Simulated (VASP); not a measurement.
# MnB4 (Im-3m) in VASP: a series of runs, part 2 of 2

VASP 6.6.1. Earlier steps stand in the parts before.

### Step 6. Relaxation of cell and atoms, PBE, collinear spin, ferromagnetic start

This run uses another cell than the first one, of 9.99 Å³/atom.

INCAR

```
PREC     = Accurate       # precision mode
ENCUT    = 500            # plane-wave cutoff, eV
EDIFF    = 1E-7           # SCF threshold, eV
ISMEAR   = 0              # smearing method
SIGMA    = 0.1            # smearing width, eV
LREAL    = False          # projectors in reciprocal space
LASPH    = True           # aspherical terms in the spheres
NELM     = 200            # most SCF steps
ALGO     = Normal         # electronic algorithm
ISIF     = 3              # what is computed and relaxed
LWAVE    = False          # write WAVECAR
LCHARG   = False          # write CHGCAR
ISPIN    = 2              # spin polarisation
MAGMOM   = 4 0 0 0 0      # initial moments
LORBIT   = 11             # projections on sites
LMAXMIX  = 4              # l up to which the mixer works
GGA      = PE             # functional
IBRION   = 2              # ionic algorithm
NSW      = 90             # ionic steps
EDIFFG   = -0.04          # ionic threshold
GGA_COMPAT= False        
NELMIN   = 4
```

KPOINTS

```
regular mesh
0
Gamma
  6 6 6
```

POSCAR

```
MnB4
1.0
   -2.3197976500      2.3197976500      2.3197976500
    2.3197976500     -2.3197976500      2.3197976500
    2.3197976500      2.3197976500     -2.3197976500
Mn B
1 4
Direct
    0.0000000000      0.0000000000      0.0000000000
    0.5000000000      0.5000000000      0.5000000000
    0.0000000000      0.0000000000      0.5000000000
    0.0000000000      0.5000000000      0.0000000000
    0.5000000000      0.0000000000      0.0000000000
```

Potentials or basis: VASP PAW PBE potentials, release 64 (Mn_pv, B).

The run is started by

```sh
> cat potpaw_PBE.64/Mn_pv/POTCAR potpaw_PBE.64/B/POTCAR > POTCAR
> mpirun -np 1 vasp_std > vasp.out
```

It took 3.3 min on 1 thread of Intel Xeon 8259CL, shared host; peak memory 0.2 GiB.

It converged, with:

| Item | Value |
| --- | --- |
| Free energy | -33.3407 eV |
| Relaxed volume | 8.82 Å³/atom |
| Relaxed cell | a = 3.855 Å, b = 3.855 Å, c = 3.855 Å, α = 109.47°, β = 109.47°, γ = 109.47° |
| Space group after relaxing (to 0.1 Å) | Im-3m (No. 229) |
| Energy gained by relaxing | 90.2 meV/atom |
| Ionic steps | 3 |
| Pressure after relaxing | -0.2 GPa |
| Net moment | 0.00 μB per cell |
| Valence electrons inside the program's atomic spheres | Mn 12.90; B 1.70 |

The path:
```tsv
step	energy change (eV)	largest force (eV/Å)	pressure (GPa)	volume (Å³)
1	0.0000	0.0000	-22.25	49.94
2	-0.2250	0.0000	22.10	40.57
3	-0.4511	0.0000	-0.21	44.11
```

Final structure:
```cif
data_structure
_symmetry_space_group_name_H-M 'P 1'
_symmetry_Int_Tables_number 1
_cell_length_a 3.8553
_cell_length_b 3.8553
_cell_length_c 3.8553
_cell_angle_alpha 109.471
_cell_angle_beta 109.471
_cell_angle_gamma 109.471
_cell_volume 44.11
loop_
_atom_site_label
_atom_site_type_symbol
_atom_site_fract_x
_atom_site_fract_y
_atom_site_fract_z
_atom_site_occupancy
Mn1 Mn 0.00000 0.00000 0.00000 1
B1 B 0.50000 0.50000 0.50000 1
B2 B 0.00000 0.00000 0.50000 1
B3 B 0.00000 0.50000 0.00000 1
B4 B 0.50000 0.00000 0.00000 1
```

Levels at points of the mesh, in eV from the Fermi level:
Spin up:
| k point | band 10 | band 11 | band 12 | band 13 | band 14 | band 15 |
| --- | --- | --- | --- | --- | --- | --- |
| (0.00, 0.00, 0.00) | -2.80 | -2.39 | -2.39 | -2.39 | -2.03 | -2.03 |
| (0.50, 0.00, 0.00) | -3.61 | -3.14 | -2.98 | 0.61 | 1.37 | 1.52 |
| (0.50, 0.50, 0.50) | -4.59 | -4.59 | -4.59 | 0.79 | 0.79 | 4.19 |
Spin down:
```csv
k point,band 8,band 9,band 10,band 11,band 12,band 13,band 14,band 15,band 16,band 17
"(0.00, 0.00, 0.00)",-2.80,-2.80,-2.80,-2.39,-2.39,-2.39,-2.03,-2.03,4.19,4.19
"(0.50, 0.00, 0.00)",-4.69,-4.03,-3.61,-3.14,-2.98,0.61,1.37,1.52,3.33,3.40
"(0.50, 0.50, 0.50)",-7.23,-6.85,-4.59,-4.59,-4.59,0.79,0.79,4.19,4.19,4.19
```

### Step 7. Relaxation of cell and atoms, PBE

INCAR

```
SYSTEM = MnB4
PREC = Accurate
ENCUT = 500
EDIFF = 1E-7
ISMEAR = 0
SIGMA = 0.1
LREAL = .FALSE.
LASPH = .TRUE.
NELM = 120
ALGO = Normal
ISIF = 3
LWAVE = .FALSE.
LCHARG = .FALSE.
GGA = PE
IBRION = 2
NSW = 100
EDIFFG = -0.01
GGA_COMPAT = .FALSE.
NELMIN = 4
```

KPOINTS

```
Automatic mesh
0
G
  12 12 12
  0 0 0
```

POSCAR: that of step 6 with these lines changed.

```diff
@@ -2,5 +2,5 @@
 1.0
-   -2.3197976500      2.3197976500      2.3197976500
-    2.3197976500     -2.3197976500      2.3197976500
-    2.3197976500      2.3197976500     -2.3197976500
+   -2.2263162236      2.2263162236      2.2263162236
+    2.2263162236     -2.2263162236      2.2263162236
+    2.2263162236      2.2263162236     -2.2263162236
 Mn B
```

Potentials or basis: VASP PAW PBE potentials, release 64 (Mn_pv, B).

The run is started by

```sh
> cat potpaw_PBE.64/Mn_pv/POTCAR potpaw_PBE.64/B/POTCAR > POTCAR
> mpirun -np 1 vasp_std > vasp.out
```

OUTCAR:

```text
SYSTEM = MnB4
   PREC = Accurate
   ENCUT = 500
   EDIFF = 1E-7
   ISMEAR = 0
   LREAL = .FALSE.
   LASPH = .TRUE.
   NELM = 120
   ISIF = 3
   GGA = PE
   IBRION = 2
   NSW = 100
   EDIFFG = -0.01
   NELMIN = 4

 ion  position               nearest neighbor table
   1  0.000  0.000  0.000-   2 1.93   3 1.93   4 1.93   5 1.93   3 1.93   4 1.93   5 1.93   2 1.93

   2  0.500  0.500  0.500-   1 1.93   1 1.93
   3  0.000  0.000  0.500-   1 1.93   1 1.93
   4  0.000  0.500  0.000-   1 1.93   1 1.93
   5  0.500  0.000  0.000-   1 1.93   1 1.93

  LATTYP: Found a body centered cubic cell.
 ALAT       =     4.4526324472

  Lattice vectors:

 A1 = (  -2.2263162236,   2.2263162236,   2.2263162236)
 A2 = (   2.2263162236,  -2.2263162236,   2.2263162236)
[... 267 lines left out ...]
  free energy    TOTEN  =       -33.33638732 eV

  energy without entropy =      -33.33032627  energy(sigma->0) =      -33.33335680

 E-fermi :   6.8753     XC(G=0): -11.8768

 val. band max:        6.8735285980   @ k =   0.1667   0.0833  -0.0000
 cond. band min:       6.9551196792   @ k =   0.3333   0.0833   0.0000
 fundamental gap:      0.0815910812
 Fermi energy:         6.8752635389

 k-point     1 :       0.0000    0.0000    0.0000
  band No.  band energies     occupation
      1     -41.7769      2.00000
      2     -41.7769      2.00000
      3     -41.7769      2.00000
      4      -6.3727      2.00000
      5       1.7892      2.00000
      6       1.7892      2.00000
[... 433 lines left out ...]
      3     -41.7746      2.00000
      4      -3.2506      2.00000
      5      -2.8637      2.00000
      6      -0.2453      2.00000
[... 8 lines left out ...]
     15       9.1934      0.00000
     16       9.9229      0.00000

 [... further k-points ...]

------------------------ aborting loop because EDIFF is reached ----------------------------------------

  FORCE on cell =-STRESS in cart. coord.  units (eV):
  Direction    XX          YY          ZZ          XY          YZ          ZX
  --------------------------------------------------------------------------------------
  -------------------------------------------------------------------------------------
  Total        0.0014669      0.0014669      0.0014669      0.0000000     -0.0000000      0.0000000
  in kB        0.0533411      0.0533411      0.0533411      0.0000000     -0.0000000      0.0000000
  external PRESSURE =       0.0533411 kB  Pullay stress =       0.0000000 kB
[... 20 lines left out ...]
  FREE ENERGIE OF THE ION-ELECTRON SYSTEM (eV)
  ---------------------------------------------------
  free  energy   TOTEN  =       -33.3363873186 eV

  energy  without entropy=      -33.3303262715  energy(sigma->0) =      -33.33335680

 reached required accuracy - stopping structural energy minimisation
```

CONTCAR:

```text
MnB4
   1.00000000000000
    -2.2249863664792824    2.2249863664792824    2.2249863664792824
     2.2249863664792824   -2.2249863664792824    2.2249863664792824
     2.2249863664792824    2.2249863664792824   -2.2249863664792824
  Mn              B
     1     4
Direct
     0.0000000000000000    0.0000000000000000    0.0000000000000000
     0.5000000000000000    0.5000000000000000    0.5000000000000000
     0.0000000000000000    0.0000000000000000    0.5000000000000000
     0.0000000000000000    0.5000000000000000    0.0000000000000000
     0.5000000000000000    0.0000000000000000    0.0000000000000000

  0.00000000E+00  0.00000000E+00  0.00000000E+00
  0.00000000E+00  0.00000000E+00  0.00000000E+00
  0.00000000E+00  0.00000000E+00  0.00000000E+00
  0.00000000E+00  0.00000000E+00  0.00000000E+00
  0.00000000E+00  0.00000000E+00  0.00000000E+00
```

Run time: 2.7 min. Hardware: 1 thread of Intel Xeon 8259CL, shared host; peak memory 0.19 GiB.

What came out:

* Free energy: -33.3364 eV
* Relaxed volume: 8.81 Å³/atom
* Relaxed cell: a = 3.854 Å, b = 3.854 Å, c = 3.854 Å, α = 109.47°, β = 109.47°, γ = 109.47°
* Space group after relaxing (to 0.1 Å): Im-3m (No. 229)
* Energy gained by relaxing: 0.0 meV/atom
* Ionic steps: 3
* Pressure after relaxing: 0.0 GPa
* Band gap on the k mesh: zero (an odd number of electrons rules out a gap without spin polarisation)

Step by step:
```tsv
step	energy change (eV)	largest force (eV/Å)	pressure (GPa)	volume (Å³)
1	0.0000	0.0000	-0.41	44.14
2	0.0000	0.0000	0.33	44.00
3	-0.0001	0.0000	0.01	44.06
```

Final structure:
```
Mn B
1.0
    -2.22499    2.22499    2.22499
     2.22499   -2.22499    2.22499
     2.22499    2.22499   -2.22499
Mn B
1 4
Direct
  0.00000 0.00000 0.00000
  0.50000 0.50000 0.50000
  0.00000 0.00000 0.50000
  0.00000 0.50000 0.00000
  0.50000 0.00000 0.00000
```

Caveat: the run has no spin polarisation.

### Step 8. Summary

```csv
task,cell,k mesh,smearing,gap on the mesh (eV),pressure (GPa)
single point,"a = 3.855 Å, angles 109.5°, 5 atoms, atomic positions A",12 × 12 × 12,gaussian 0.1 eV,none,-0.4
single point,"a = 3.855, b = 3.855, c = 6.295 Å, angles 90.0, 90.0, 109.5°, 10 atoms, atomic positions B",6 × 6 × 4,gaussian 0.2 eV,none,-0.2
relaxation of cell and atoms,"relaxed from a = 3.856 Å, angles 109.5°, 5 atoms, atomic positions A",12 × 12 × 12,gaussian 0.1 eV,none,0.0
```

Alike in all rows: level PBE; potentials or basis VASP PAW PBE potentials, release 64 (Mn_pv, B); no spin polarisation; cutoff (eV) 500.

Caveats: the run has no spin polarisation.

Total energies depend on the potentials used, so only differences within one code and one set of settings carry meaning.
